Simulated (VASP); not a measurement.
Data:

```
CELL_PARAMETERS angstrom
      2.93729     0.00000     0.00000
      0.00000     2.79370     0.00000
      0.00000     0.00000     2.82965
ATOMIC_POSITIONS crystal
  Al 0.50000 0.50000 0.50000
  Co 0.03266 0.00000 0.00000
```

All values below come from PBE GGA, VASP's PBE PAW potentials (set 64) (plane waves; VASP). Numerical set-up: 400 eV cut-off, 11×12×12 Γ-centred mesh, first-order Methfessel-Paxton smearing of 0.10 eV, potentials Al Co.

Q: Which forces act on the atoms, in eV/Å?

A: 
```
atom      Fx     Fy     Fz
----  ------  -----  -----
Al1    0.702  0.000  0.000
Co2   -0.702  0.000  0.000
```

Q: Give the stress tensor in GPa (positive for a compressed cell).

A: 
```
-3.58   0.00   0.00
 0.00   3.95   0.00
 0.00   0.00   1.01
```
The pressure is its mean diagonal, 0.46 GPa.

The compound is CoAl in the CsCl type structure. The cell was not relaxed at this level, atoms are displaced from their ideal sites. The run is not spin-polarised, so no magnetic state was tried.
